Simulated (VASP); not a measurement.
Input:

```xyz
12
Lattice="3.8920 0.0000 0.0000 0.0000 5.5041 0.0000 0.0000 0.0000 26.7969" Properties=species:S:1:pos:R:3 pbc="T T T"
Mg     0.0000     0.0000     8.5335
Mg     1.9460     2.7520    10.4795
Mg     0.0000     0.0000    12.4255
Mg     1.9460     2.7520    14.3715
Mg     0.0000     0.0000    16.3174
Mg     1.9460     2.7520    18.2634
Se     1.9460     0.0000    10.4795
Se     0.0000     2.7520     8.5335
Se     1.9460     0.0000    14.3715
Se     0.0000     2.7520    12.4255
Se     1.9460     0.0000    18.2634
Se     0.0000     2.7520    16.3174
```

Computed with PBE GGA, VASP's PBE PAW potentials (set 64) (plane waves; VASP 6.6.1). Numerical set-up: PREC = Normal, EDIFF = 1E-5, 400 eV cut-off, 5×4×1 Γ-centred mesh, Gaussian smearing of 0.050 eV, potentials Mg Se.

**Question.** The ions are relaxed. Predict the relaxed structure.

**Answer.** 
```xyz
12
Lattice="3.8920 0.0000 0.0000 0.0000 5.5041 0.0000 0.0000 0.0000 26.7969" Properties=species:S:1:pos:R:3 pbc="T T T"
Mg     0.0000     0.0000     8.8596
Mg     1.9460     2.7520    10.2021
Mg     0.0000     0.0000    12.6079
Mg     1.9460     2.7520    14.1890
Mg     0.0000     0.0000    16.5948
Mg     1.9460     2.7520    17.9373
Se     1.9460     0.0000    10.5381
Se     0.0000     2.7520     8.4172
Se     1.9460     0.0000    14.4322
Se     0.0000     2.7520    12.3647
Se     1.9460     0.0000    18.3797
Se     0.0000     2.7520    16.2588
```

**Question.** How much energy does the relaxation gain?

**Answer.** The energy (σ→0) changes by -39.1 meV/atom, in 11 ionic steps.

The cell is a thin slab with vacuum, built from MgSe (rock salt): (110) face.
